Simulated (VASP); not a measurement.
VASP runs on W (a trial cell in the diamond structure, space group Fd-3m) share one base input (PBE GGA, plane waves, VASP's PBE PAW potentials (set 64)) and change the settings named in each case.

File KPOINTS:
```
K-points
0
Gamma
  10 10 10
0 0 0
```

File POSCAR:
```
W
4.0990540
  0.0000000000   0.7071068105   0.7071068105
  0.7071068105   0.0000000000   0.7071068105
  0.7071068105   0.7071068105   0.0000000000
W
2
Cartesian
  1.0606602157   1.0606602157   1.0606602157
  0.7071068105   0.7071068105   0.7071068105
```

INCAR:
```
LMAXMIX=6
NELM=100   ! most electronic steps
LCHARG=.False.
ISMEAR=1   ! Methfessel-Paxton
LREAL=.False.
ALGO=Normal   ! blocked Davidson
LWAVE=.False.
EDIFF=1E-6   ! SCF stop (eV)
SYSTEM=W
GGA=PE
LASPH=.True.   ! aspherical one-centre terms
PREC=Accurate
ENCUT=400   ! plane-wave cut-off (eV)
ISIF=2   ! forces and stress, cell fixed
SIGMA=0.1
```

POTCAR, in this order: W_sv (PBE.64 set). Program: vasp_std.

```tsv
change	E(σ→0) (eV/atom)	pressure (GPa)	−TS (eV)	irreducible k-points
base run	-10.2904	2.56	-0.0018	47
KPOINTS 1×1×1 Γ-centred mesh	-12.5657	-9.99	0.0174	1
KPOINTS 4×4×4 Γ-centred mesh	-10.2876	1.90	0.0013	8
KPOINTS 6×6×6 Γ-centred mesh	-10.2970	2.57	-0.0006	16
KPOINTS 7×7×7 Γ-centred mesh	-10.2930	2.29	-0.0038	20
KPOINTS 9×9×9 Γ-centred mesh	(withheld)	(withheld)	(withheld)	35
KPOINTS 11×11×11 Γ-centred mesh	-10.2952	2.68	0.0003	56
```

Question: Some entries are withheld; supply them.

Answer: 
- KPOINTS 9×9×9 Γ-centred mesh, E(σ→0) (eV/atom): -10.2882
- KPOINTS 9×9×9 Γ-centred mesh, pressure (GPa): 2.51
- KPOINTS 9×9×9 Γ-centred mesh, −TS (eV): -0.0022

Unless said otherwise, spin-orbit coupling is left out, though it shifts the bands of the heavy elements here.

Left out are runs that ran out of time, are held back, or changed the cell or the kind of run, fixed moments of cells without a moment, rows past the twelfth, gaps on odd meshes, pressures of charged cells and columns that move by less than the noise.

The structure was generated: W was put into the diamond type (Fd-3m), which need not be its known phase. The cell was not relaxed at this level.
